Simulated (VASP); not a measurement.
# BH₂F: screened Coulomb integrals of an active space by constrained RPA

BH₂F, molecule in box, 4 atoms in the cell.

| Functional | Screened Coulomb integral, mean over all pairs of target states (eV) | Bare Coulomb integral, mean over all pairs (eV) | Screened exchange between different states, mean (eV) | Bare exchange between different states, mean (eV) | Time (s) |
|---|---|---|---|---|---|
| LDA | 9.03 | 10.99 | 0.28 | 0.35 | 95 |
| PBE | 8.99 | 10.90 | 0.27 | 0.34 | 101 |
| r2SCAN | 9.18 | 10.92 | 0.29 | 0.36 | 213 |
| PBE0 | 9.14 | 10.66 | 0.28 | 0.34 | 95 |
| HSE06 | 9.07 | 10.68 | 0.28 | 0.35 | 120 |

Limits: the cutoff lies under the usual one of these potentials, so the numbers hold a basis-set error; the molecule sits in a small periodic box, and no larger one was tried.

## Input of the first row

INCAR.step1:
```
ENCUT = 420 ; PREC = Accurate
ISMEAR = -1 ; SIGMA = 0.02
LASPH = True ; EDIFF = 1E-7
GGA = CA ; ALGO = Normal
NELM = 150 ; LWAVE = True
LCHARG = False
```

INCAR.step2, as INCAR.step1 but for:
```
- ALGO = Normal
- NELM = 150
+ ALGO = Exact
+ NELM = 1
+ NBANDS = 126
+ LOPTICS = True
```

INCAR.step3:
```
ENCUT = 420 ; PREC = Accurate
ISMEAR = -1 ; SIGMA = 0.02
LASPH = True ; GGA = CA
ALGO = CRPA ; NBANDS = 128
ENCUTGW = 90 ; PRECFOCK = Fast
LOCALIZED_BASIS = BLOCH ; LWAVE = False
LCHARG = False ; NCRPA_BANDS = 6 7
NTARGET_STATES = 6 7
```

KPOINTS:
```
k-points
0
Gamma
  1 1 1
```

POSCAR:
```
BH2F
1.0
    7.0700000000      0.0000000000      0.0000000000
    0.0000000000      6.5400000000      0.0000000000
    0.0000000000      0.0000000000      6.4800000000
B F H
1 1 2
Direct
    0.4926944900      0.4810015400      0.5088040100
    0.6466548800      0.4362461900      0.6138503100
    0.3533451200      0.3823623800      0.5422916700
    0.5013932100      0.6176376200      0.3861496900
```

Commands (each step's output is kept before the next begins):
```
cat potpaw_LDA.64/B_GW/POTCAR potpaw_LDA.64/F_GW/POTCAR potpaw_LDA.64/H_GW/POTCAR > POTCAR
cp INCAR.step1 INCAR
mpirun -np 4 vasp_std > vasp.out
cp INCAR.step2 INCAR
mpirun -np 4 vasp_std > vasp.out
cp INCAR.step3 INCAR
mpirun -np 4 vasp_std > vasp.out
```

Changes of the last row against the first:
```
(all steps)
- GGA = CA
+ GGA = PE
+ LHFCALC = True
+ HFSCREEN = 0.2
- cat potpaw_LDA.64/B_GW/POTCAR potpaw_LDA.64/F_GW/POTCAR potpaw_LDA.64/H_GW/POTCAR > POTCAR
+ cat potpaw_PBE.64/B_GW/POTCAR potpaw_PBE.64/F_GW/POTCAR potpaw_PBE.64/H_GW/POTCAR > POTCAR
```

VASP 6.6.1 took 95 s on 4 cores (Intel Xeon Platinum 8559C (Emerald Rapids)), a shared host.
